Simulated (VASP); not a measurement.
Method: LDA (Ceperley-Alder, Perdew-Zunger), VASP's LDA PAW potentials (set 64) (plane waves; VASP 6.6.1).

VASP ran on this input.

File POSCAR:
```
TiSe2
1
    1.7186994087    -2.9768747633     0.0000000000
    1.7186994087     2.9768747633    -0.0000000000
   -0.0000000000    -0.0000000000     5.7631665020
Ti Se
1 2
Direct
  0.0000000000   0.0000000000   0.0000000000
  0.3333330000   0.6666670000   0.2668793042
  0.6666670000   0.3333330000   0.7331206958
```

### KPOINTS
```
K-points
0
gamma
  9 9 5
0 0 0
```

**INCAR**
```
# general
SYSTEM   =  TiSe2
PREC     =  Accurate
ENCUT    =  400
LREAL    =  .FALSE.
LASPH    =  .TRUE.

# electronic loop
EDIFF    =  1E-6
NELM     =  100
ALGO     =  Normal
LMAXMIX  =  4

# smearing
ISMEAR   =  1
SIGMA    =  0.1

# ions
IBRION   =  2
NSW      =  60
ISIF     =  3
EDIFFG   =  -0.02

# output
LWAVE    =  .FALSE.
LCHARG   =  .FALSE.
```

POTCAR, in this order: Ti_sv Se (LDA.64 set). Program: vasp_std.

Output

File OSZICAR:
```
       N       E                     dE             d eps       ncg     rms          rms(c)
DAV:   1     0.177067661849E+03    0.17707E+03   -0.10205E+04  1600   0.124E+03
DAV:   2    -0.690373934428E+01   -0.18397E+03   -0.18176E+03  1800   0.339E+02
DAV:   3    -0.226011232933E+02   -0.15697E+02   -0.15250E+02  2392   0.937E+01
DAV:   4    -0.230083839628E+02   -0.40726E+00   -0.40716E+00  2056   0.155E+01
DAV:   5    -0.230211867464E+02   -0.12803E-01   -0.12802E-01  2456   0.227E+00    0.129E+01
DAV:   6    -0.219215831156E+02    0.10996E+01   -0.43299E+01  2184   0.480E+01    0.106E+01
DAV:   7    -0.205795638402E+02    0.13420E+01   -0.25716E+01  2240   0.338E+01    0.486E+00
DAV:   8    -0.203701735875E+02    0.20939E+00   -0.29786E+00  2000   0.131E+01    0.165E+00
DAV:   9    -0.203384426268E+02    0.31731E-01   -0.27278E-01  1984   0.419E+00    0.380E-01
DAV:  10    -0.203387378829E+02   -0.29526E-03   -0.14925E-02  1960   0.111E+00    0.193E-01
DAV:  11    -0.203387606824E+02   -0.22800E-04   -0.96892E-03  2320   0.636E-01    0.143E-01
DAV:  12    -0.203384439444E+02    0.31674E-03   -0.18928E-03  2248   0.285E-01    0.320E-02
DAV:  13    -0.203384466429E+02   -0.26985E-05   -0.28151E-05  1824   0.459E-02    0.148E-02
DAV:  14    -0.203384430819E+02    0.35611E-05   -0.23587E-05  2112   0.327E-02    0.258E-03
DAV:  15    -0.203384431057E+02   -0.23844E-07   -0.37625E-07   944   0.573E-03
   1 F= -.20338443E+02 E0= -.20338132E+02  d E =-.203384E+02
       N       E                     dE             d eps       ncg     rms          rms(c)
DAV:   1    -0.203438887116E+02   -0.54456E-02   -0.12330E-01  1624   0.436E+00    0.652E-01
DAV:   2    -0.203430383090E+02    0.85040E-03   -0.97425E-02  2176   0.269E+00    0.409E-01
DAV:   3    -0.203387610691E+02    0.42772E-02   -0.40460E-02  2200   0.130E+00    0.148E-01
DAV:   4    -0.203384223733E+02    0.33870E-03   -0.25758E-03  1672   0.466E-01    0.342E-02
DAV:   5    -0.203384759306E+02   -0.53557E-04   -0.28153E-04  2120   0.990E-02    0.306E-02
DAV:   6    -0.203384987849E+02   -0.22854E-04   -0.43684E-05  2568   0.372E-02    0.222E-02
DAV:   7    -0.203385130968E+02   -0.14312E-04   -0.22862E-05  2088   0.339E-02    0.620E-03
DAV:   8    -0.203385128970E+02    0.19980E-06   -0.12275E-05  1936   0.181E-02    0.362E-03
DAV:   9    -0.203385129856E+02   -0.88640E-07   -0.50930E-07   920   0.515E-03
   2 F= -.20338513E+02 E0= -.20338230E+02  d E =-.698799E-04
       N       E                     dE             d eps       ncg     rms          rms(c)
DAV:   1    -0.203395667836E+02   -0.10539E-02   -0.22364E-02  1624   0.185E+00    0.276E-01
DAV:   2    -0.203393616930E+02    0.20509E-03   -0.16631E-02  2176   0.112E+00    0.172E-01
DAV:   3    -0.203386444909E+02    0.71720E-03   -0.73560E-03  2192   0.552E-01    0.688E-02
DAV:   4    -0.203385705637E+02    0.73927E-04   -0.55327E-04  1720   0.216E-01    0.155E-02
DAV:   5    -0.203385803252E+02   -0.97615E-05   -0.50843E-05  2048   0.453E-02    0.123E-02
DAV:   6    -0.203385845082E+02   -0.41831E-05   -0.78246E-06  2104   0.142E-02    0.932E-03
DAV:   7    -0.203385870669E+02   -0.25587E-05   -0.53654E-06  2032   0.167E-02    0.219E-03
DAV:   8    -0.203385870722E+02   -0.52892E-08   -0.14755E-06  1208   0.761E-03
   3 F= -.20338587E+02 E0= -.20338292E+02  d E =-.143967E-03
       N       E                     dE             d eps       ncg     rms          rms(c)
DAV:   1    -0.203387490141E+02   -0.16195E-03   -0.56425E-03  1736   0.794E-01    0.823E-02
DAV:   2    -0.203387076836E+02    0.41331E-04   -0.12344E-03  1728   0.340E-01    0.455E-02
DAV:   3    -0.203386652285E+02    0.42455E-04   -0.51242E-04  2168   0.145E-01    0.276E-02
DAV:   4    -0.203386531463E+02    0.12082E-04   -0.85529E-05  2200   0.840E-02    0.981E-03
DAV:   5    -0.203386539900E+02   -0.84373E-06   -0.58599E-06  1952   0.201E-02
   4 F= -.20338654E+02 E0= -.20338377E+02  d E =-.669178E-04
```

### OUTCAR
```
------------------------ aborting loop because EDIFF is reached ----------------------------------------
  FORCE on cell =-STRESS in cart. coord.  units (eV):
  Direction    XX          YY          ZZ          XY          YZ          ZX
  --------------------------------------------------------------------------------------
  Total        0.0118770      0.0118770      0.0042762      0.0000000      0.0000000      0.0000000
  in kB        0.3215542      0.3215543      0.1157739      0.0000000      0.0000000      0.0000000
  external PRESSURE =       0.2529608 kB  Pullay stress =       0.0000000 kB
  volume of cell :       59.18
      direct lattice vectors                 reciprocal lattice vectors
     1.721166234 -2.981147430 -0.000000000     0.290500703 -0.167720655  0.000000000
     1.721166234  2.981147430  0.000000000     0.290500703  0.167720655  0.000000000
     0.000000000  0.000000000  5.766686387    -0.000000000 -0.000000000  0.173409812
  FREE ENERGIE OF THE ION-ELECTRON SYSTEM (eV)
  ---------------------------------------------------
  free  energy   TOTEN  =       -20.3386539900 eV

  energy  without entropy=      -20.3378226726  energy(sigma->0) =      -20.33837688

 reached required accuracy - stopping structural energy minimisation
```
(Selected blocks of OUTCAR.)

File CONTCAR:
```
TiSe2
   1.00000000000000
     1.7211662336154192   -2.9811474296646616   -0.0000000000000000
     1.7211662336154192    2.9811474296646616    0.0000000000000000
     0.0000000000000000    0.0000000000000000    5.7666863871019034
  Ti              Se
     1     2
Direct
     1.0000000000000000    0.0000000000000000    0.0000000000000000
     0.3333330000000032    0.6666669999999968    0.2666374063252698
     0.6666669999999968    0.3333330000000032    0.7333625936747301
```

**OUTCAR**
```
 val. band max:        5.6484616058   @ k =   0.4444  -0.0000   0.4000

 cond. band min:       5.7014716940   @ k =  -0.0000   0.4444   0.2000


 Fermi energy:         5.6954740282

 k-point     1 :       0.0000    0.0000    0.0000
  band No.  band energies     occupation
      1     -50.9284      2.00000
      2     -27.5811      2.00000
      3     -27.5458      2.00000
      4     -27.5458      2.00000
      5      -8.6566      2.00000
      6      -6.8872      2.00000
      7      -0.1375      2.00000
      8       3.4719      2.00000
      9       3.4719      2.00000
     10       6.2696     -0.00000
     11       6.2696     -0.00000
     12       6.2795     -0.00000
     13       6.2984     -0.00000
     14       6.4765     -0.00000
     15       6.4765     -0.00000
     16       9.2033      0.00000

 k-point     2 :       0.1111   -0.0000    0.0000
  band No.  band energies     occupation
      1     -50.9268      2.00000
      2     -27.5777      2.00000
      3     -27.5608      2.00000
      4     -27.5491      2.00000
      5      -8.5063      2.00000
      6      -6.8382      2.00000
      7       0.0578      2.00000
      8       3.1390      2.00000
      9       3.5113      2.00000
     10       5.0345      2.00000
     11       5.6010      2.03669
     12       6.0895     -0.00000
     13       6.2330     -0.00000
     14       6.8415     -0.00000
     15       6.9867     -0.00000
     16       8.9851      0.00000

 k-point     3 :       0.2222   -0.0000    0.0000
  band No.  band energies     occupation
      1     -50.9231      2.00000
      2     -27.5986      2.00000
      3     -27.5691      2.00000
      4     -27.5576      2.00000
      5      -8.0857      2.00000
      6      -6.7151      2.00000
      7       0.6106      2.00000
      8       2.4139      2.00000
      9       3.2707      2.00000
     10       3.5803      2.00000
     11       4.9312      2.00000
     12       5.2317      2.00000
     13       6.0772     -0.00000
...
```

The compound is TiSe2 in the 1T layered structure. This run relaxes it. Symmetry was kept, so distortions that lower it aren't found. The start is the result of an earlier pass.
